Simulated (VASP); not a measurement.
All values below come from modified Becke-Johnson potential (mBJ), VASP's PBE PAW potentials (set 64) (plane waves; VASP).

The input files of a VASP run:

POSCAR:
```
BaTiO3
1
    3.9683730565     0.0000000000     0.0000000000
    0.0000000000     3.9686508919     0.0000000000
    0.0000000000     0.0000000000     4.0643651111
Ba Ti O
1 1 3
Direct
  0.0000000000   0.0000000000   0.0051546163
  0.5000000000   0.5000000000   0.5219889447
  0.5000000000   0.5000000000   0.9749010097
  0.0000000000   0.5000000000   0.4867379302
  0.5000000000   0.0000000000   0.4875934992
```

### INCAR
```
SYSTEM  =  BaTiO3
PREC  =  Accurate; ENCUT  =  520; LREAL  =  .FALSE.
LASPH  =  .TRUE.
EDIFF  =  1E-6; NELM  =  200; ALGO  =  Normal
LMAXMIX  =  4; LMIXTAU  =  .TRUE.
ISMEAR  =  0; SIGMA  =  0.05
METAGGA  =  MBJ
ISIF  =  0
LWAVE  =  .FALSE.; LCHARG  =  .FALSE.; LORBIT  =  11
```

### KPOINTS
```
Automatic mesh
0
Gamma
6 6 6
0 0 0
```

KPOINTS_OPT:
```
k-points along high-symmetry lines
15
Line-mode
Reciprocal
  0.000000   0.000000   0.000000 ! GAMMA
  0.500000   0.500000   0.000000 ! S

  0.000000   0.000000   0.000000 ! GAMMA
  0.000000   0.000000   0.500000 ! Z

  0.000000   0.000000   0.000000 ! GAMMA
  0.500000   0.000000   0.000000 ! X

  0.000000   0.000000   0.000000 ! GAMMA
  0.000000   0.500000   0.000000 ! Y

  0.000000   0.000000   0.000000 ! GAMMA
  0.500000   0.000000   0.500000 ! U

  0.000000   0.000000   0.000000 ! GAMMA
  0.000000   0.500000   0.500000 ! T

  0.500000   0.500000   0.000000 ! S
  0.500000   0.500000   0.500000 ! R

  0.000000   0.000000   0.500000 ! Z
  0.500000   0.500000   0.500000 ! R
```

POTCAR, in this order: Ba_sv Ti_sv O (PBE.64 set). Program: vasp_std. Read from the step before: WAVECAR.

Output of the run:

File OSZICAR:
```
       N       E                     dE             d eps       ncg     rms          rms(c)
DAV:   1     0.450262154856E+03    0.45026E+03   -0.74442E+00  3240   0.252E+01    0.216E+00
DAV:   2     0.449164222795E+03   -0.10979E+01   -0.81145E+00  3072   0.284E+01    0.365E+00
DAV:   3     0.447250493794E+03   -0.19137E+01   -0.13571E+00  4472   0.659E+00    0.568E+00
DAV:   4     0.445004421847E+03   -0.22461E+01   -0.30478E-01  4040   0.467E+00    0.716E+00
DAV:   5     0.451346866802E+03    0.63424E+01   -0.27021E+00  3456   0.121E+01    0.261E+00
DAV:   6     0.452290687355E+03    0.94382E+00   -0.82242E-01  3224   0.785E+00    0.203E+00
DAV:   7     0.444146960045E+03   -0.81437E+01   -0.12178E+02  3072   0.110E+02    0.695E+00
DAV:   8     0.438102793872E+03   -0.60442E+01   -0.55369E+01  4520   0.518E+01    0.114E+01
DAV:   9     0.448315880453E+03    0.10213E+02   -0.46844E+01  3296   0.433E+01    0.108E+01
DAV:  10     0.445176466348E+03   -0.31394E+01   -0.10269E+01  3072   0.243E+01    0.113E+01
DAV:  11     0.447575231496E+03    0.23988E+01   -0.50330E+00  3208   0.138E+01    0.111E+01
DAV:  12     0.446278131835E+03   -0.12971E+01   -0.15249E+00  3112   0.864E+00    0.112E+01
DAV:  13     0.353911407559E+03   -0.92367E+02   -0.73391E+02  5264   0.136E+02    0.273E+01
DAV:  14     0.439436651524E+03    0.85525E+02   -0.50664E+02  3200   0.138E+02    0.129E+01
DAV:  15     0.447911699068E+03    0.84750E+01   -0.64309E+01  3984   0.518E+01    0.118E+01
DAV:  16     0.454727794057E+03    0.68161E+01   -0.90711E+01  3816   0.739E+01    0.451E+00
DAV:  17     0.442254026678E+03   -0.12474E+02   -0.51153E+01  3160   0.706E+01    0.101E+01
DAV:  18     0.452482748885E+03    0.10229E+02   -0.47163E+01  3088   0.683E+01    0.504E+00
DAV:  19     0.451977732713E+03   -0.50502E+00   -0.18646E+00  4456   0.784E+00    0.288E+00
DAV:  20     0.451659896864E+03   -0.31784E+00   -0.13175E-01  3456   0.305E+00    0.275E+00
DAV:  21     0.451592952711E+03   -0.66944E-01   -0.15797E-02  4688   0.102E+00    0.267E+00
DAV:  22     0.451551591955E+03   -0.41361E-01   -0.58636E-03  4032   0.639E-01    0.264E+00
DAV:  23     0.451456957028E+03   -0.94635E-01   -0.90279E-03  3808   0.729E-01    0.269E+00
DAV:  24     0.451562234722E+03    0.10528E+00   -0.19402E-03  3368   0.380E-01    0.263E+00
DAV:  25     0.452280072992E+03    0.71784E+00   -0.91918E-02  4016   0.216E+00    0.226E+00
DAV:  26     0.443955845473E+03   -0.83242E+01   -0.50190E+01  3072   0.689E+01    0.814E+00
DAV:  27     0.444673516979E+03    0.71767E+00   -0.51710E+00  4736   0.127E+01    0.119E+01
DAV:  28     0.443895855328E+03   -0.77766E+00   -0.10392E+00  3584   0.690E+00    0.122E+01
DAV:  29     0.442442253733E+03   -0.14536E+01   -0.23641E+00  3592   0.964E+00    0.124E+01
DAV:  30     0.445050035607E+03    0.26078E+01   -0.54424E+00  3072   0.144E+01    0.122E+01
DAV:  31     0.444355025340E+03   -0.69501E+00   -0.28461E+00  3072   0.118E+01    0.121E+01
DAV:  32     0.442630908146E+03   -0.17241E+01   -0.28396E+00  3152   0.103E+01    0.122E+01
DAV:  33     0.443417771233E+03    0.78686E+00   -0.27956E-01  3088   0.348E+00    0.121E+01
DAV:  34     0.431796393680E+03   -0.11621E+02   -0.52817E+01  4800   0.419E+01    0.134E+01
DAV:  35     0.439387135126E+03    0.75907E+01   -0.23863E+01  4472   0.272E+01    0.123E+01
DAV:  36     0.445881462229E+03    0.64943E+01   -0.34062E+01  4088   0.305E+01    0.119E+01
DAV:  37     0.445818510332E+03   -0.62952E-01   -0.10790E+00  3160   0.774E+00    0.119E+01
DAV:  38     0.444679634775E+03   -0.11389E+01   -0.16707E+00  3072   0.882E+00    0.120E+01
DAV:  39     0.408997706908E+03   -0.35682E+02   -0.22737E+02  4912   0.762E+01    0.181E+01
DAV:  40     0.450052830062E+03    0.41055E+02   -0.26548E+02  3616   0.898E+01    0.121E+01
DAV:  41     0.452740150434E+03    0.26873E+01   -0.10324E+02  3840   0.772E+01    0.515E+00
DAV:  42     0.162582762750E+03   -0.29016E+03   -0.28747E+03  5160   0.418E+02    0.331E+01
DAV:  43     0.451855850196E+03    0.28927E+03   -0.11960E+03  3792   0.197E+02    0.126E+01
DAV:  44     0.372004140297E+03   -0.79852E+02   -0.56586E+02  4408   0.120E+02    0.227E+01
DAV:  45     0.447557283056E+03    0.75553E+02   -0.57193E+02  3344   0.524E+02    0.131E+01
DAV:  46     0.442642660906E+03   -0.49146E+01   -0.37348E+01  4056   0.418E+01    0.128E+01
DAV:  47     0.425312923944E+03   -0.17330E+02   -0.11035E+02  5144   0.638E+01    0.155E+01
DAV:  48     0.440572074506E+03    0.15259E+02   -0.11080E+02  4384   0.541E+01    0.138E+01
DAV:  49     0.428904324962E+03   -0.11668E+02   -0.41659E+01  4648   0.403E+01    0.153E+01
DAV:  50     0.445634686784E+03    0.16730E+02   -0.15222E+02  3368   0.667E+01    0.136E+01
DAV:  51     0.443366014374E+03   -0.22687E+01   -0.23173E+01  3288   0.353E+01    0.134E+01
DAV:  52     0.417056933951E+03   -0.26309E+02   -0.16805E+02  4192   0.699E+01    0.165E+01
DAV:  53     0.446626964487E+03    0.29570E+02   -0.26770E+02  3872   0.799E+01    0.129E+01
DAV:  54     0.433190212471E+03   -0.13437E+02   -0.81538E+01  3488   0.642E+01    0.136E+01
DAV:  55     0.446189573509E+03    0.12999E+02   -0.87930E+01  3448   0.493E+01    0.126E+01
DAV:  56     0.442686378277E+03   -0.35032E+01   -0.10939E+01  3144   0.233E+01    0.129E+01
DAV:  57     0.446408145883E+03    0.37218E+01   -0.64468E+00  3240   0.175E+01    0.125E+01
DAV:  58     0.447520378122E+03    0.11122E+01   -0.30792E+00  3376   0.117E+01    0.123E+01
DAV:  59     0.438353840185E+03   -0.91665E+01   -0.40917E+01  3544   0.428E+01    0.130E+01
DAV:  60     0.446138522828E+03    0.77847E+01   -0.36162E+01  3328   0.340E+01    0.124E+01
DAV:  61     0.428143578884E+03   -0.17995E+02   -0.10288E+02  3768   0.622E+01    0.142E+01
DAV:  62     0.439988490417E+03    0.11845E+02   -0.56195E+01  3472   0.391E+01    0.131E+01
DAV:  63     0.445294846042E+03    0.53064E+01   -0.29377E+01  3696   0.301E+01    0.128E+01
DAV:  64     0.420354186160E+03   -0.24941E+02   -0.17236E+02  4168   0.818E+01    0.158E+01
DAV:  65     0.417874642196E+03   -0.24795E+01   -0.90694E+01  4112   0.611E+01    0.162E+01
DAV:  66     0.445874988820E+03    0.28000E+02   -0.20830E+02  4784   0.702E+01    0.131E+01
DAV:  67     0.440855740778E+03   -0.50192E+01   -0.14034E+01  4432   0.179E+01    0.181E+01
DAV:  68     0.443709659890E+03    0.28539E+01   -0.24981E+01  3280   0.339E+01    0.176E+01
DAV:  69     0.440344124021E+03   -0.33655E+01   -0.14535E+01  3280   0.261E+01    0.177E+01
DAV:  70     0.441213508759E+03    0.86938E+00   -0.45050E+00  3296   0.144E+01    0.179E+01
DAV:  71     0.441037198686E+03   -0.17631E+00   -0.21376E+00  3632   0.110E+01    0.192E+01
DAV:  72     0.453415141226E+03    0.12378E+02   -0.56716E+01  4040   0.672E+01    0.798E+00
DAV:  73     0.438857004969E+03   -0.14558E+02   -0.77204E+01  3184   0.887E+01    0.132E+01
DAV:  74     0.436056881509E+03   -0.28001E+01   -0.12869E+01  4496   0.252E+01    0.203E+01
DAV:  75     0.438140505147E+03    0.20836E+01   -0.35930E+00  3712   0.153E+01    0.205E+01
DAV:  76     0.439177856999E+03    0.10374E+01   -0.45132E+00  3272   0.151E+01    0.202E+01
DAV:  77     0.438450350250E+03   -0.72751E+00   -0.56942E+00  3712   0.162E+01    0.205E+01
DAV:  78     0.439184664882E+03    0.73431E+00   -0.24657E-01  4232   0.273E+00    0.206E+01
DAV:  79     0.436091271149E+03   -0.30934E+01   -0.12273E+00  4200   0.811E+00    0.225E+01
DAV:  80     0.447803504472E+03    0.11712E+02   -0.65341E+01  4280   0.729E+01    0.107E+01
```

**OUTCAR**
```


     CMBJ =    1.0000

     CMBJA=   -0.0120

     CMBJB=    1.0230

     CMBJE=    0.5000

    CMBJ =       NaN
```
(Selected blocks of OUTCAR.)

stdout:
```
...
DAV:  57     0.446408145883E+03    0.37218E+01   -0.64468E+00  3240   0.175E+01    0.125E+01
DAV:  58     0.447520378122E+03    0.11122E+01   -0.30792E+00  3376   0.117E+01    0.123E+01
DAV:  59     0.438353840185E+03   -0.91665E+01   -0.40917E+01  3544   0.428E+01    0.130E+01
DAV:  60     0.446138522828E+03    0.77847E+01   -0.36162E+01  3328   0.340E+01    0.124E+01
DAV:  61     0.428143578884E+03   -0.17995E+02   -0.10288E+02  3768   0.622E+01    0.142E+01
DAV:  62     0.439988490417E+03    0.11845E+02   -0.56195E+01  3472   0.391E+01    0.131E+01
DAV:  63     0.445294846042E+03    0.53064E+01   -0.29377E+01  3696   0.301E+01    0.128E+01
DAV:  64     0.420354186160E+03   -0.24941E+02   -0.17236E+02  4168   0.818E+01    0.158E+01
DAV:  65     0.417874642196E+03   -0.24795E+01   -0.90694E+01  4112   0.611E+01    0.162E+01
DAV:  66     0.445874988820E+03    0.28000E+02   -0.20830E+02  4784   0.702E+01    0.131E+01
DAV:  67     0.440855740778E+03   -0.50192E+01   -0.14034E+01  4432   0.179E+01    0.181E+01
DAV:  68     0.443709659890E+03    0.28539E+01   -0.24981E+01  3280   0.339E+01    0.176E+01
DAV:  69     0.440344124021E+03   -0.33655E+01   -0.14535E+01  3280   0.261E+01    0.177E+01
DAV:  70     0.441213508759E+03    0.86938E+00   -0.45050E+00  3296   0.144E+01    0.179E+01
DAV:  71     0.441037198686E+03   -0.17631E+00   -0.21376E+00  3632   0.110E+01    0.192E+01
DAV:  72     0.453415141226E+03    0.12378E+02   -0.56716E+01  4040   0.672E+01    0.798E+00
DAV:  73     0.438857004969E+03   -0.14558E+02   -0.77204E+01  3184   0.887E+01    0.132E+01
DAV:  74     0.436056881509E+03   -0.28001E+01   -0.12869E+01  4496   0.252E+01    0.203E+01
DAV:  75     0.438140505147E+03    0.20836E+01   -0.35930E+00  3712   0.153E+01    0.205E+01
DAV:  76     0.439177856999E+03    0.10374E+01   -0.45132E+00  3272   0.151E+01    0.202E+01
DAV:  77     0.438450350250E+03   -0.72751E+00   -0.56942E+00  3712   0.162E+01    0.205E+01
DAV:  78     0.439184664882E+03    0.73431E+00   -0.24657E-01  4232   0.273E+00    0.206E+01
DAV:  79     0.436091271149E+03   -0.30934E+01   -0.12273E+00  4200   0.811E+00    0.225E+01
DAV:  80     0.447803504472E+03    0.11712E+02   -0.65341E+01  4280   0.729E+01    0.107E+01

 -----------------------------------------------------------------------------
|                                                                             |
|     EEEEEEE  RRRRRR   RRRRRR   OOOOOOO  RRRRRR      ###     ###     ###     |
|     E        R     R  R     R  O     O  R     R     ###     ###     ###     |
|     E        R     R  R     R  O     O  R     R     ###     ###     ###     |
|     EEEEE    RRRRRR   RRRRRR   O     O  RRRRRR       #       #       #      |
|     E        R   R    R   R    O     O  R   R                               |
|     E        R    R   R    R   O     O  R    R      ###     ###     ###     |
|     EEEEEEE  R     R  R     R  OOOOOOO  R     R     ###     ###     ###     |
|                                                                             |
|     EDDAV: Call to ZHEGV failed. Returncode = 7 1 8                         |
|                                                                             |
|       ---->  I REFUSE TO CONTINUE WITH THIS SICK JOB ... BYE!!! <----       |
|                                                                             |
 -----------------------------------------------------------------------------
```

VASP stops with an error: EDDAV: Call to ZHEGV failed. Returncode = 7 1 8 ----> I REFUSE TO CONTINUE WITH THIS SICK JOB ... BYE!!! <----

mBJ is a potential without an energy functional, so only the levels of a converged run would count. This run never converged: its CMBJ came out as NaN, the energies kept jumping, and it gives no usable levels or gap.

The compound is BaTiO3 in the tetragonal perovskite structure. This cell stands for a film held at an in-plane strain of +0 % and +0 %; it is a bulk cell without vacuum, very slightly orthorhombic (Pmm2).
